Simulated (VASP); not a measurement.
Here is the system:

```xyz
3
Lattice="-1.3924 1.9804 4.1789 1.3924 -1.9804 4.1789 1.3924 1.9804 -4.1789" Properties=species:S:1:pos:R:3 pbc="T T T"
Mo     0.0000     0.0000     0.0000
Pt     1.3924     1.9804     1.3632
Pt     0.0000     0.0000     2.8157
```

All values below come from PBE GGA, VASP's PBE PAW potentials (set 64) (plane waves; VASP 6.6.1). Settings: 400 eV cut-off, Gaussian smearing of 0.050 eV, potentials Mo_sv Pt.

Problem. Give the energies of bands 7 to 20 at the high-symmetry points, in eV from the Fermi level.

Solution. 
| band | Γ | X | F2 | Y0 | R | W | S | T |
|---|---|---|---|---|---|---|---|---|
| 7 | -5.25 | -6.55 | -6.09 | -6.12 | -5.70 | -5.64 | -5.73 | -5.36 |
| 8 | -4.83 | -6.11 | -6.03 | -5.64 | -5.38 | -4.75 | -5.23 | -4.73 |
| 9 | -4.59 | -4.98 | -5.34 | -3.85 | -5.00 | -4.24 | -4.35 | -4.69 |
| 10 | -4.05 | -3.81 | -4.19 | -3.49 | -4.66 | -3.88 | -3.97 | -4.13 |
| 11 | -3.77 | -3.71 | -4.05 | -3.34 | -4.65 | -3.66 | -3.65 | -3.80 |
| 12 | -3.54 | -2.98 | -2.18 | -2.82 | -3.42 | -3.53 | -3.61 | -3.75 |
| 13 | -2.79 | -2.88 | -1.71 | -2.66 | -1.87 | -2.79 | -2.91 | -2.53 |
| 14 | -2.27 | -2.06 | -1.42 | -2.60 | -1.46 | -2.35 | -2.18 | -2.44 |
| 15 | -2.01 | -1.91 | -0.51 | -1.61 | 0.09 | -1.47 | -2.04 | -0.49 |
| 16 | -1.98 | -1.68 | 0.35 | -1.49 | 0.54 | -1.33 | -1.40 | -0.46 |
| 17 | -1.13 | -0.79 | 0.51 | -1.49 | 0.64 | 0.11 | -0.93 | -0.16 |
| 18 | -0.73 | 1.50 | 0.85 | -0.95 | 1.41 | 0.83 | -0.15 | 0.52 |
| 19 | 0.95 | 1.57 | 0.97 | 0.58 | 1.77 | 2.78 | 0.83 | 1.04 |
| 20 | 1.89 | 1.74 | 1.61 | 0.95 | 1.93 | 3.21 | 1.30 | 2.67 |

It has no gap at this level: it comes out as a metal or semimetal.

The compound is MoPt2 in the sg71 structure. It was relaxed first.
